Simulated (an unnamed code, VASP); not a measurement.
# CdIBr (1T-CdBrI monolayer): VASP beside the unnamed code, part 2 of 2

Wanted: the spread between two codes on one cell, functional and k mesh. The structure shown is the end of the unnamed-code relaxation below.

VASP 6.6.1 and the unnamed code.

So far: Starting point; the unnamed code: relaxation, LDA.

## (3) VASP: single point, LDA

Level of this step: LDA; plane waves and PAW (I, Cd, Br) (VASP).

The same cell, functional (in two slightly different forms), mesh and smearing now go to VASP, with its own data sets.

Lines of VASP's logs that name or quote its potential files are left out.

INCAR

```
SYSTEM = CdIBr
PREC = Accurate
ENCUT = 400
EDIFF = 1E-06
NELM = 120
ISMEAR = -1
SIGMA = 0.05
LREAL = .FALSE.
ALGO = Normal
GGA = PW92
NBANDS = 19
LORBIT = 11
LWAVE = .FALSE.
LCHARG = .FALSE.
ISIF = 2
LDIPOL = .TRUE.
IDIPOL = 3
DIPOL = 0.5 0.5 0.502
LVHAR = .TRUE.
LASPH = .TRUE.
GGA_COMPAT = .FALSE.
EFERMI = MIDGAP
NELMDL = -8
KPAR = 2
```

POSCAR

```
CdIBr
1.0
    4.0402072858      0.0000000000      0.0000000000
   -2.0201036429      3.4989221461      0.0000000000
    0.0000000000      0.0000000000     35.5597564834
I Cd Br
1 1 1
Direct
    0.6666666667      0.3333333333      0.4555831567
    0.0000000000      1.0000000000      0.5044596267
    0.3333333334      0.6666666666      0.5463010805
```

KPOINTS

```
Automatic mesh
0
Gamma
12 12 1
0 0 0
```

PAW data sets: I, Cd and Br (LDA family, release 64).

Command:

```bash
> mpirun -np 2 vasp_std
```

Numbers of over 12 decimals in the logs are rounded to 6 here.

Output:

```text
[banner, memory and clock lines left out]
running    2 mpi-ranks, on    1 nodes
 distrk:  each k-point on    1 cores,    2 groups
 distr:  one band on    1 cores,    1 groups

 POSCAR found type information on POSCAR I CdBr
 POSCAR found :  3 types and       3 ions
|                                                                             |
|               ----> ADVICE to this user running VASP <----                  |
|                                                                             |
|     You enforced a specific xc type in the INCAR file but a different       |
|     [... a line on the potential file left out ...]
|     I HOPE YOU KNOW WHAT YOU ARE DOING!                                     |
|                                                                             |

 LDA part: xc-table for (Slater(with rela. corr.)+PW92), standard interpolation
 POSCAR, INCAR and KPOINTS ok, starting setup
 FFT: planning ... GRIDC
 FFT: planning ... GRID_SOFT
 FFT: planning ... GRID
 WAVECAR not read
 entering main loop
       N       E                     dE             d eps       ncg     rms          rms(c)
DAV:   1     0.221525683153E+03    0.22153E+03   -0.68803E+03   722   0.754E+02
DAV:   2     0.191467038947E+02   -0.20238E+03   -0.19377E+03  1031   0.186E+02
DAV:   3    -0.722019340069E+01   -0.26367E+02   -0.26293E+02   817   0.890E+01
DAV:   4    -0.793670316309E+01   -0.71651E+00   -0.71621E+00  1085   0.153E+01
DAV:   5    -0.794089589757E+01   -0.41927E-02   -0.41926E-02  1000   0.108E+00
DAV:   6    -0.794095727546E+01   -0.61378E-04   -0.61378E-04  1107   0.101E-01
DAV:   7    -0.794095770376E+01   -0.42830E-06   -0.42830E-06   987   0.841E-03
DAV:   8    -0.794095770964E+01   -0.58772E-08   -0.57197E-08   819   0.894E-04    0.768E+00
DAV:   9    -0.759689735903E+01    0.34406E+00   -0.69036E-01   909   0.939E+00    0.617E+00
DAV:  10    -0.757666399301E+01    0.20233E-01   -0.45130E-01   882   0.452E+00    0.693E-01
DAV:  11    -0.755825658084E+01    0.18407E-01   -0.10949E-01   817   0.339E+00    0.480E-01
DAV:  12    -0.755835623210E+01   -0.99651E-04   -0.73251E-03   890   0.598E-01    0.186E-01
DAV:  13    -0.755837724317E+01   -0.21011E-04   -0.42299E-04   930   0.193E-01    0.120E-01
DAV:  14    -0.755847398860E+01   -0.96745E-04   -0.18463E-04   893   0.818E-02    0.207E-02
[...]
DAV:  18    -0.755876860237E+01   -0.71349E-04   -0.11370E-05   854   0.146E-02    0.110E-02
DAV:  19    -0.755880213142E+01   -0.33529E-04   -0.58032E-06   855   0.818E-03    0.646E-03
DAV:  20    -0.755881004777E+01   -0.79163E-05   -0.68941E-07   816   0.429E-03    0.208E-03
DAV:  21    -0.755881861811E+01   -0.85703E-05   -0.44389E-07   796   0.269E-03    0.136E-03
DAV:  22    -0.755882393500E+01   -0.53169E-05   -0.19722E-07   807   0.169E-03    0.674E-04
DAV:  23    -0.755882732006E+01   -0.33851E-05   -0.11767E-07   785   0.106E-03    0.590E-04
DAV:  24    -0.755882897500E+01   -0.16549E-05   -0.39534E-08   807   0.653E-04    0.643E-04
DAV:  25    -0.755882946886E+01   -0.49387E-06   -0.39918E-09   776   0.286E-04
   1 F= -.75588295E+01 E0= -.75588295E+01  d E =-.225530E-11
```

OUTCAR, selected parts (step 3):

```text
ion  position               nearest neighbor table
   1  0.667  0.333  0.456-   2 2.91   2 2.91   2 2.91
   2  0.000  0.000  0.504-   3 2.77   3 2.77   3 2.77   1 2.91   1 2.91   1 2.91
   3  0.333  0.667  0.546-   2 2.77   2 2.77   2 2.77

  LATTYP: Found a hexagonal cell.
 ALAT       =     4.0402072858
 C/A-ratio  =     8.8014683327

 Subroutine GETGRP returns: Found  6 space group operations
 (whereof  6 operations were pure point group operations)

The static configuration has the point symmetry C_3v.

 Found     19 irreducible k-points:

   k-points           NKPTS =     19   k-points in BZ     NKDIM =     19   number of bands    NBANDS=     19

   dimension x,y,z NGX =    28 NGY =   28 NGZ =  240
   dimension x,y,z NGXF=    56 NGYF=   56 NGZF=  480

   ENCUT  =  400.0 eV  29.40 Ry    5.42 a.u.   6.59  6.59 57.99*2*pi/ulx,y,z

   NELECT =      26.0000    total number of electrons

 k-points in reciprocal lattice and weights: Automatic mesh
   0.00000000  0.00000000  0.00000000       0.007
   0.08333333  0.00000000  0.00000000       0.042
   0.16666667 -0.00000000  0.00000000       0.042
   0.25000000 -0.00000000  0.00000000       0.042
   0.33333333 -0.00000000  0.00000000       0.042
   0.41666667  0.00000000  0.00000000       0.042
   0.50000000 -0.00000000  0.00000000       0.021
   0.08333333  0.08333333  0.00000000       0.042
   0.16666667  0.08333333  0.00000000       0.083
[...]
0.33333333  0.25000000  0.00000000       0.083
   0.33333333  0.33333333  0.00000000       0.014

 dipolmoment           0.000000      0.000000      0.020047 electrons x Angstroem

 average (electrostatic) potential at core
       1-100.3647       2 -46.3733       3 -75.7963

 E-fermi :  -3.6124

 k-point     1 :       0.0000    0.0000    0.0000
  band No.  band energies     occupation
    ...
      9      -6.2952      2.00000
     10      -6.1416      2.00000
     11      -6.1416      2.00000
     12      -4.8665      2.00000
     13      -4.8665      2.00000
     14      -2.3507      0.00000
     15      -0.4369      0.00000
     16       0.9866      0.00000
     17       1.2976      0.00000
     18       1.4622      0.00000
    ...

 k-point     2 :       0.0833    0.0000    0.0000
  band No.  band energies     occupation
    ...
      9      -6.3799      2.00000
     10      -6.2463      2.00000
     11      -6.1981      2.00000
     12      -5.1907      2.00000
     13      -4.9133      2.00000
     14      -2.1091      0.00000
     15      -0.1149      0.00000
     16       0.9828      0.00000
     17       1.2212      0.00000
     18       1.5079      0.00000
    ...

 k-point     3 :       0.1667   -0.0000    0.0000
  band No.  band energies     occupation
    ...
      9      -6.8841      2.00000
     10      -6.3534      2.00000
     11      -6.1662      2.00000
     12      -5.8577      2.00000
     13      -5.0273      2.00000
     14      -1.6672      0.00000
     15       0.1834      0.00000
     16       0.9973      0.00000
     17       1.3549      0.00000
     18       1.7427      0.00000
    ...

  Total        0.0157724      0.0157724     -0.0139811     -0.0000000      0.0000000     -0.0000000
  in kB        0.0502702      0.0502702     -0.0445611     -0.0000000      0.0000000     -0.0000000
  external PRESSURE =       0.0186598 kB  Pullay stress =       0.0000000 kB

  energy-cutoff  :      400.00
  volume of cell :      502.69
      direct lattice vectors                 reciprocal lattice vectors
     4.040207286  0.000000000  0.000000000     0.247512053  0.142901150  0.000000000
    -2.020103643  3.498922146  0.000000000     0.000000000  0.285802301  0.000000000
     0.000000000  0.000000000 35.559756483     0.000000000  0.000000000  0.028121677

 POSITION                                       TOTAL-FORCE (eV/Angst)
 -----------------------------------------------------------------------------------
      2.02010      1.16631     16.20043         0.000000      0.000000     -0.037812
      0.00000      0.00000     17.93846         0.000000     -0.000000     -0.007775
      0.00000      2.33261     19.42633        -0.000000      0.000000      0.045587
 -----------------------------------------------------------------------------------
    total drift:                               -0.000001      0.000000     -0.001392

  FREE ENERGIE OF THE ION-ELECTRON SYSTEM (eV)
  ---------------------------------------------------
  free  energy   TOTEN  =        -7.5588294689 eV

  energy  without entropy=       -7.5588294689  energy(sigma->0) =       -7.55882947

 vacuum level on the upper side and lower side of the slab         1.616         1.359

 total charge
# of ion       s       p       d       tot
------------------------------------------
    1        1.520   2.785   0.018   4.323
    2        0.393   0.272   9.578  10.243
    3        1.617   3.214   0.015   4.846
--------------------------------------------------
tot          3.530   6.271   9.610  19.412

[... 3 further parts left out ...]
```

## (4) Side by side

Known differences besides the potentials themselves: the unnamed code cuts the interaction across the vacuum, VASP repeats the sheet with a dipole correction (LDIPOL); the data sets hold 44 valence electrons in the unnamed code (on its default PAW (the set named soft_2) files) and 26 in VASP; the cutoff is 420 eV in the unnamed code and 400 eV in VASP; VASP's log shows a relativistic correction to its local exchange, the unnamed code's none. Total energies have different zeros and are not compared.

The two programs side by side:

```
              quantity  unnamed  VASP  difference
gap on the k mesh (eV)   2.505  2.508      -0.004
```

The largest component of a force difference here is 46 meV/Å. A gap on the mesh is an upper bound, since the band edges may lie between its points. Where the cell holds vacuum, a pressure given here is an average over it and none of the material.

## (5) Summary of results

| Property | Result |
| --- | --- |
| r.m.s. force difference (single point, LDA) | 21 meV/Å |

The r.m.s. force difference is 21 meV/Å (single point, LDA), beyond the 12 meV/Å picked in this series as the mark of a large difference. The data sets hold unlike numbers of valence electrons (44 in the unnamed code and 26 in VASP), so part of the differences may come from the potentials. What causes the difference of the single point, LDA pair stays open here. VASP runs on this material, other cells and data sets included, that failed, so that no pair exists: single point, LDA (not converged) and single point, LDA (timeout). Such differences can come from data sets, numerical settings and the points named under the comparisons, not from the functional's error against experiment.

[Lines on the potential files, build, host, timing and source positions are cut from VASP's logs without a mark.]

[Logs are printed without paths, hosts, clocks, repeated set-up lines and the standing remarks that a program may print on its own settings, such as how far it seeks lower states.]

[Hosts, paths, dates, database ids (printed as entryN), source tags and the programs' standing remarks are cut or masked in the printed files.]

[VASP runs that did not converge can be left out without a line of their own.]
